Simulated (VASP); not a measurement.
Set up this calculation in VASP 6.6.1, as the native input.

```
Task                   : single point
Functional             : PBE
Dispersion             : D3(BJ)
Potentials or basis    : VASP PAW PBE potentials, release 64 (Nb_sv, S, Te)
Cutoff                 : 520 eV
k mesh                 : 15 × 15 × 1
Occupations            : gaussian, width 0.1 eV
Spin                   : no spin polarisation
Dipole correction      : yes
Further INCAR settings : ALGO = Fast; EDIFF = 1e-06; NBANDS = 20
```

The structure of NbTeS lies in POSCAR:

```
NbTeS
1.0
    3.4877320497      0.0000000000      0.0000000000
   -1.7438660248      3.0204645567      0.0000000000
    0.0000000000      0.0000000000     32.0000000000
Nb S Te
1 1 1
Direct
    0.0000000000      0.0000000000      0.5057028446
    0.3333333333      0.6666666667      0.5499261697
    0.3333333333      0.6666666667      0.4443709857
```

The cell was built by a generator and needn't be a form met in nature.

These files were run (other wordings do the same):

INCAR

```
ALGO     = Fast           # electronic algorithm
DIPOL    = 0.5 0.5 0.500
EDIFF    = 1E-6           # SCF threshold, eV
ENCUT    = 520            # plane-wave cutoff, eV
GGA      = PE             # functional
IDIPOL   = 3            
ISIF     = 2              # what is computed and relaxed
ISMEAR   = 0              # smearing method
IVDW     = 12             # dispersion correction
LASPH    = True           # aspherical terms in the spheres
LCHARG   = False          # write CHGCAR
LDIPOL   = True         
LREAL    = False          # projectors in reciprocal space
LWAVE    = False          # write WAVECAR
NBANDS   = 20             # bands
NELM     = 100            # most SCF steps
PREC     = Accurate       # precision mode
SIGMA    = 0.1            # smearing width, eV
```

KPOINTS

```
k-points
0
Gamma
  15 15 1
```

Potentials or basis: VASP PAW PBE potentials, release 64 (Nb_sv, S, Te).

The run is started by

```sh
$ cat potpaw_PBE.64/Nb_sv/POTCAR potpaw_PBE.64/S/POTCAR potpaw_PBE.64/Te/POTCAR > POTCAR
$ mpirun -np 1 vasp_std > vasp.out
```

It gave:

```
Largest force              : 0.022 eV/Å
Band gap on the k mesh     : none (metal or under the smearing width)
Dispersion energy per atom : -0.347 eV
```

Wall time 5.5 min on 1 thread of Intel(R) Xeon(R) 6975P-C (Granite Rapids) (shared host), peak memory 0.59 GiB.
